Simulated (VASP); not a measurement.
# XPS shifts in Mg3W7, part 2 of 4

Which atoms of Mg3W7 bind their core electrons more tightly, and does the hole change the order?

VASP 6.6.1, plane waves and PAW; the level of theory is named at each step.

So far: The structure; Relaxation.

## Step 2: Relaxation (continued)

Level of this step: PBE; plane waves and PAW (Mg, W) (VASP).

The steps of the relaxation:

| step | energy less that of the first step (eV) | largest force (eV/Å) |
| --- | --- | --- |
| 1 | 0.0000 | 3.5562 |
| 2 | -1.3989 | 1.0895 |
| 3 | -1.4858 | 0.6413 |
| 4 | -1.6619 | 0.3629 |
| 5 | -1.7029 | 0.3184 |
| 6 | -1.7441 | 0.2465 |
| 7 | -1.7477 | 0.3375 |
| 8 | -1.7702 | 0.1154 |
| 9 | -1.7751 | 0.0353 |

The atoms that moved most (Å):

| atom | dx | dy | dz | length |
| --- | --- | --- | --- | --- |
| W20 | 0.000 | 0.000 | 0.255 | 0.255 |
| W7 | 0.000 | 0.000 | -0.255 | 0.255 |
| Mg3 | 0.000 | 0.000 | 0.212 | 0.212 |
| Mg2 | 0.000 | 0.000 | 0.212 | 0.212 |
| Mg6 | 0.000 | 0.000 | -0.212 | 0.212 |
| Mg5 | 0.000 | 0.000 | -0.212 | 0.212 |
| Mg1 | 0.000 | 0.000 | 0.161 | 0.161 |
| Mg4 | 0.000 | 0.000 | -0.161 | 0.161 |

The relaxed structure:

```xyz
20
Lattice="6.3400 0.0000 0.0000 0.0000 6.3400 0.0000 0.0000 0.0000 20.3400" Properties=species:S:1:pos:R:3
Mg    0.0000    0.0000   13.5012
Mg    3.1700    0.0000   13.5515
Mg    0.0000    3.1700   13.5515
Mg    0.0000    0.0000    6.8388
Mg    3.1700    0.0000    6.7885
Mg    0.0000    3.1700    6.7885
W     3.1700    3.1700   13.0847
W     1.5938    1.5938   11.7282
W     4.7462    1.5938   11.7282
W     1.5938    4.7462   11.7282
W     4.7462    4.7462   11.7282
W     0.0000    0.0000   10.1700
W     3.1700    0.0000   10.1700
W     0.0000    3.1700   10.1700
W     3.1700    3.1700   10.1700
W     1.5938    1.5938    8.6118
W     4.7462    1.5938    8.6118
W     1.5938    4.7462    8.6118
W     4.7462    4.7462    8.6118
W     3.1700    3.1700    7.2553
```

This step gave:

```
free energy (TOTEN)     : -180.1562 eV
energy at zero smearing : -180.1327 eV
Fermi energy            : 0.6991 eV
```

The forces on the free atoms are under 0.05 eV/Å.

## Step 3: Initial state

The cell without a hole gives, with ICORELEVEL = 1, the Kohn-Sham core levels of the initial state.

The input, INCAR:

```
SYSTEM = Mg3W7
PREC = Normal
ENCUT = 330
EDIFF = 1E-05
NELM = 120
ISMEAR = 0
SIGMA = 0.1
LREAL = Auto
ALGO = Fast
GGA = PE
NBANDS = 68
LASPH = .TRUE.
LORBIT = 11
LWAVE = .FALSE.
LCHARG = .FALSE.
NCORE = 8
ICORELEVEL = 1
ISIF = 0
LVHAR = .TRUE.
```

The input, POSCAR:

```
Mg3W7
1.0
    6.3400000000      0.0000000000      0.0000000000
    0.0000000000      6.3400000000      0.0000000000
    0.0000000000      0.0000000000     20.3400000000
Mg W
6 14
Direct
    0.0000000000      0.0000000000      0.6637743915
    0.5000000000      0.0000000000      0.6662510942
    0.0000000000      0.5000000000      0.6662510942
    0.0000000000      0.0000000000      0.3362256085
    0.5000000000      0.0000000000      0.3337489058
    0.0000000000      0.5000000000      0.3337489058
    0.5000000000      0.5000000000      0.6432997248
    0.2513891473      0.2513891473      0.5766072295
    0.7486108527      0.2513891473      0.5766072295
    0.2513891473      0.7486108527      0.5766072295
    0.7486108527      0.7486108527      0.5766072295
    0.0000000000      0.0000000000      0.5000000000
    0.5000000000      0.0000000000      0.5000000000
    0.0000000000      0.5000000000      0.5000000000
    0.5000000000      0.5000000000      0.5000000000
    0.2513891473      0.2513891473      0.4233927705
    0.7486108527      0.2513891473      0.4233927705
    0.2513891473      0.7486108527      0.4233927705
    0.7486108527      0.7486108527      0.4233927705
    0.5000000000      0.5000000000      0.3567002752
```

The input, KPOINTS:

```
Automatic mesh
0
Gamma
3 3 1
0 0 0
```

PAW data sets: Mg and W (PBE family, release 64).

Command:

```bash
> mpirun -np 8 vasp_std
```

The log of the run:

```text
[banner, memory and clock lines left out]
running    8 mpi-ranks, on    1 nodes
 distrk:  each k-point on    8 cores,    1 groups
 distr:  one band on    8 cores,    1 groups

 POSCAR found type information on POSCAR MgW
 POSCAR found :  2 types and      20 ions
 [... a notice as in an earlier step ...]

 LDA part: xc-table for (Slater+PW92), standard interpolation
 POSCAR, INCAR and KPOINTS ok, starting setup
 FFT: planning ... GRIDC
 FFT: planning ... GRID_SOFT
 FFT: planning ... GRID
 WAVECAR not read
 entering main loop
       N       E                     dE             d eps       ncg     rms          rms(c)
DAV:   1     0.350488383369E+03    0.35049E+03   -0.26157E+04   408   0.765E+02
DAV:   2    -0.130381855071E+03   -0.48087E+03   -0.44346E+03   584   0.182E+02
DAV:   3    -0.190628577492E+03   -0.60247E+02   -0.57253E+02   504   0.645E+01
DAV:   4    -0.194607735639E+03   -0.39792E+01   -0.39119E+01   592   0.161E+01
DAV:   5    -0.194801217089E+03   -0.19348E+00   -0.19248E+00   688   0.359E+00    0.712E+01
RMM:   6    -0.184487871426E+03    0.10313E+02   -0.25241E+01   482   0.112E+01    0.326E+01
RMM:   7    -0.184293108906E+03    0.19476E+00   -0.24329E+01   494   0.133E+01    0.140E+01
RMM:   8    -0.179813864485E+03    0.44792E+01   -0.92520E+00   469   0.934E+00    0.470E+00
RMM:   9    -0.180189038977E+03   -0.37517E+00   -0.46995E+00   581   0.454E+00    0.232E+00
RMM:  10    -0.180184725948E+03    0.43130E-02   -0.55265E-01   602   0.179E+00    0.200E+00
RMM:  11    -0.180156609306E+03    0.28117E-01   -0.14119E-01   548   0.853E-01    0.184E+00
RMM:  12    -0.180155699677E+03    0.90963E-03   -0.58098E-02   534   0.609E-01    0.955E-01
RMM:  13    -0.180156376455E+03   -0.67678E-03   -0.17253E-02   557   0.328E-01    0.664E-01
RMM:  14    -0.180155984366E+03    0.39209E-03   -0.46582E-03   612   0.152E-01    0.589E-01
RMM:  15    -0.180155901412E+03    0.82955E-04   -0.43534E-03   560   0.139E-01    0.265E-01
RMM:  16    -0.180155919651E+03   -0.18239E-04   -0.24096E-03   603   0.958E-02    0.106E-01
RMM:  17    -0.180155712902E+03    0.20675E-03   -0.30851E-04   553   0.451E-02    0.798E-02
RMM:  18    -0.180155753826E+03   -0.40924E-04   -0.16170E-03   614   0.757E-02    0.105E-01
RMM:  19    -0.180155471593E+03    0.28223E-03   -0.27156E-04   505   0.455E-02    0.264E-02
RMM:  20    -0.180155607321E+03   -0.13573E-03   -0.16065E-04   538   0.255E-02    0.301E-02
RMM:  21    -0.180155788162E+03   -0.18084E-03   -0.10688E-04   482   0.217E-02    0.251E-02
RMM:  22    -0.180155973622E+03   -0.18546E-03   -0.25709E-05   377   0.150E-02    0.109E-02
RMM:  23    -0.180156113957E+03   -0.14033E-03   -0.17537E-05   358   0.978E-03    0.712E-03
RMM:  24    -0.180156160354E+03   -0.46397E-04   -0.64854E-06   322   0.704E-03    0.658E-03
RMM:  25    -0.180156168266E+03   -0.79122E-05   -0.20484E-06   253   0.422E-03
   1 F= -.18015617E+03 E0= -.18013272E+03  d E =-.468895E-01
```

It took 26 s on 8 MPI ranks of AMD EPYC 7R13 (Zen 3), shared host; peak memory 0.86 GiB.

From OUTCAR (step 3):

```text
The static configuration has the point symmetry D_4h.

 Found      3 irreducible k-points:

   NELECT =      96.0000    total number of electrons

 the core state eigenenergies are
   1-  1s  -1254.3077  2s    -74.8078  2p    -41.5592
   2-  1s  -1254.3013  2s    -74.7665  2p    -41.5187
   3-  1s  -1254.3013  2s    -74.7665  2p    -41.5187
   4-  1s  -1254.3077  2s    -74.8078  2p    -41.5592
   5-  1s  -1254.3013  2s    -74.7665  2p    -41.5187
   6-  1s  -1254.3013  2s    -74.7665  2p    -41.5187
   7-  1s -69461.9996  2s -11982.7659  2p -10476.3601  3s  -2755.4956  3p  -2309.6078
       3d  -1797.5628  4s   -563.9892  4p   -417.7746  4d   -232.6525  4f    -27.5442
       5s    -73.2097  5p    -37.4094
   8-  1s -69462.0912  2s -11982.8719  2p -10476.4656  3s  -2755.5853  3p  -2309.6973
       3d  -1797.6561  4s   -564.0513  4p   -417.8339  4d   -232.7092  4f    -27.5904
       5s    -73.2025  5p    -37.3666
   9-  1s -69462.0912  2s -11982.8719  2p -10476.4656  3s  -2755.5853  3p  -2309.6973
       3d  -1797.6561  4s   -564.0513  4p   -417.8339  4d   -232.7092  4f    -27.5904
       5s    -73.2025  5p    -37.3666
  10-  1s -69462.0912  2s -11982.8719  2p -10476.4656  3s  -2755.5853  3p  -2309.6973
       3d  -1797.6561  4s   -564.0513  4p   -417.8339  4d   -232.7092  4f    -27.5904
       5s    -73.2025  5p    -37.3666
  11-  1s -69462.0912  2s -11982.8719  2p -10476.4656  3s  -2755.5853  3p  -2309.6973
       3d  -1797.6561  4s   -564.0513  4p   -417.8339  4d   -232.7092  4f    -27.5904
       5s    -73.2025  5p    -37.3666
  12-  1s -69462.1608  2s -11982.9526  2p -10476.5458  3s  -2755.6664  3p  -2309.7784
       3d  -1797.7378  4s   -564.1335  4p   -417.9163  4d   -232.7924  4f    -27.6745
       5s    -73.2892  5p    -37.4555
  13-  1s -69461.9095  2s -11982.7139  2p -10476.3058  3s  -2755.4407  3p  -2309.5527
       3d  -1797.5107  4s   -563.9272  4p   -417.7121  4d   -232.5907  4f    -27.4809
       5s    -73.1326  5p    -37.3176
  14-  1s -69461.9095  2s -11982.7139  2p -10476.3058  3s  -2755.4407  3p  -2309.5527
       3d  -1797.5107  4s   -563.9272  4p   -417.7121  4d   -232.5907  4f    -27.4809
       5s    -73.1326  5p    -37.3176
  15-  1s -69461.9678  2s -11982.7816  2p -10476.3725  3s  -2755.5181  3p  -2309.6301
       3d  -1797.5872  4s   -564.0190  4p   -417.8053  4d   -232.6858  4f    -27.5820
       5s    -73.2616  5p    -37.4613
  16-  1s -69462.0912  2s -11982.8719  2p -10476.4656  3s  -2755.5853  3p  -2309.6973
       3d  -1797.6561  4s   -564.0513  4p   -417.8339  4d   -232.7092  4f    -27.5904
       5s    -73.2025  5p    -37.3666
  17-  1s -69462.0912  2s -11982.8719  2p -10476.4656  3s  -2755.5853  3p  -2309.6973
       3d  -1797.6561  4s   -564.0513  4p   -417.8339  4d   -232.7092  4f    -27.5904
       5s    -73.2025  5p    -37.3666
[...]
3d  -1797.5628  4s   -563.9892  4p   -417.7746  4d   -232.6525  4f    -27.5442
       5s    -73.2097  5p    -37.4094

 E-fermi :   0.7001

 k-point     1 :       0.0000    0.0000    0.0000
  band No.  band energies     occupation
    ...
     40      -0.0879      2.00000
     41      -0.0879      2.00000
     42       0.2678      2.00000
     43       0.2678      2.00000
     44       0.6261      1.70479
     45       0.7516      0.46659
     46       0.7516      0.46659
     47       0.9081      0.00327
     48       0.9081      0.00327
     49       0.9572      0.00028
    ...

 k-point     2 :       0.3333    0.0000    0.0000
  band No.  band energies     occupation
    ...
     44       0.0777      2.00000
     45       0.1449      2.00000
     46       0.1771      2.00000
     47       0.2726      2.00000
     48       0.5929      1.87056
     49       0.9969      0.00003
     50       1.0131      0.00001
     51       1.0828      0.00000
     52       1.1841      0.00000
     53       1.3143      0.00000
    ...

 POSITION                                       TOTAL-FORCE (eV/Angst)
 -----------------------------------------------------------------------------------
      0.00000      0.00000     13.50117        -0.000000     -0.000000      0.035591
      3.17000      0.00000     13.55155        -0.000000     -0.000000     -0.000554
      0.00000      3.17000     13.55155        -0.000000      0.000000     -0.000554
      0.00000      0.00000      6.83883        -0.000000     -0.000000     -0.035591
      3.17000      0.00000      6.78845        -0.000000     -0.000000      0.000554
      0.00000      3.17000      6.78845        -0.000000     -0.000000      0.000554
      3.17000      3.17000     13.08472        -0.000000      0.000000     -0.026581
      1.59381      1.59381     11.72819         0.021253      0.021253     -0.014873
      4.74619      1.59381     11.72819        -0.021253      0.021253     -0.014873
      1.59381      4.74619     11.72819         0.021253     -0.021253     -0.014873
      4.74619      4.74619     11.72819        -0.021253     -0.021253     -0.014873
      0.00000      0.00000     10.17000        -0.000000     -0.000000      0.000000
      3.17000      0.00000     10.17000        -0.000000     -0.000000      0.000000
      0.00000      3.17000     10.17000        -0.000000     -0.000000      0.000000
      3.17000      3.17000     10.17000        -0.000000     -0.000000      0.000000
      1.59381      1.59381      8.61181         0.021253      0.021253      0.014873
      4.74619      1.59381      8.61181        -0.021253      0.021253      0.014873
      1.59381      4.74619      8.61181         0.021253     -0.021253      0.014873
      4.74619      4.74619      8.61181        -0.021253     -0.021253      0.014873
      3.17000      3.17000      7.25528        -0.000000      0.000000      0.026581
 -----------------------------------------------------------------------------------
    total drift:                                0.000000      0.000000     -0.000000

  FREE ENERGIE OF THE ION-ELECTRON SYSTEM (eV)
  ---------------------------------------------------
  free  energy   TOTEN  =      -180.1561682658 eV

  energy  without entropy=     -180.1092787807  energy(sigma->0) =     -180.13272352

 total charge
# of ion       s       p       d       tot
------------------------------------------
    1        0.213   0.146   0.022   0.382
    2        0.211   0.142   0.021   0.373
    3        0.211   0.142   0.021   0.373
    4        0.213   0.146   0.022   0.382
    5        0.211   0.142   0.021   0.373
    6        0.211   0.142   0.021   0.373
    7        0.725   0.457   4.183   5.366
    8        0.654   0.608   4.155   5.417
    9        0.654   0.608   4.155   5.417
   10        0.654   0.608   4.155   5.417
   11        0.654   0.608   4.155   5.417
   12        0.686   0.643   4.192   5.521
   13        0.692   0.687   4.231   5.610
   14        0.692   0.687   4.231   5.610
   15        0.685   0.732   4.271   5.687
   16        0.654   0.608   4.155   5.417
   17        0.654   0.608   4.155   5.417
   18        0.654   0.608   4.155   5.417
   19        0.654   0.608   4.155   5.417
   20        0.725   0.457   4.183   5.366
--------------------------------------------------
tot         10.707   9.390  58.657  78.755

[... 7 parts as in an earlier step ...]

[... 2 further parts left out ...]
```

These are scalar-relativistic Kohn-Sham levels of the ground state, with no core hole, so they are not binding energies.

Numbers from this step:

- Fermi energy: 0.7001 eV

The two shallowest core shells; atoms whose shallowest level rounds to another's at 0.01 eV are left out. Core levels, by row:

| atom | shell | level below the Fermi level (eV) |
| --- | --- | --- |
| Mg1 | 2s | 75.51 |
| Mg1 | 2p | 42.26 |
| Mg2 | 2s | 75.47 |
| Mg2 | 2p | 42.22 |
| W7 | 5p | 38.11 |
| W7 | 4f | 28.24 |
| W8 | 5p | 38.07 |
| W8 | 4f | 28.29 |
| W12 | 5p | 38.16 |
| W12 | 4f | 28.37 |
| W13 | 5p | 38.02 |
| W13 | 4f | 28.18 |
| W15 | 5p | 38.16 |
| W15 | 4f | 28.28 |

(Part 2 of 4 ends here.)

[Lines on the potential files, build, host, timing and source positions are cut from VASP's logs without a mark.]

[Logs are printed without paths, hosts, clocks, repeated set-up lines and the standing remarks that a program may print on its own settings, such as how far it seeks lower states.]

[Hosts, paths, dates, database ids (printed as entryN), source tags and the programs' standing remarks are cut or masked in the printed files.]
